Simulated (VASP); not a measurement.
Take Mg3Sb2 (a-la2o3), against free atoms with fixed spin and no zero-point term, in VASP with PAW potentials, and its cohesive energy.

Task: One run gives 2.98 eV/atom. Which level is it?
A) r2SCAN
B) SCAN
C) PBE
D) LDA

Result: D, LDA.  The others give 2.53 (r2SCAN), 2.56 (SCAN), 2.35 (PBE).

Only levels that ran to the end are used. Left out are those held back, those with too coarse a band path, GW runs whose mesh misses a band edge, hybrids' fits of cells that aren't cubic and levels without matching references; a question may draw on a part of the rest.
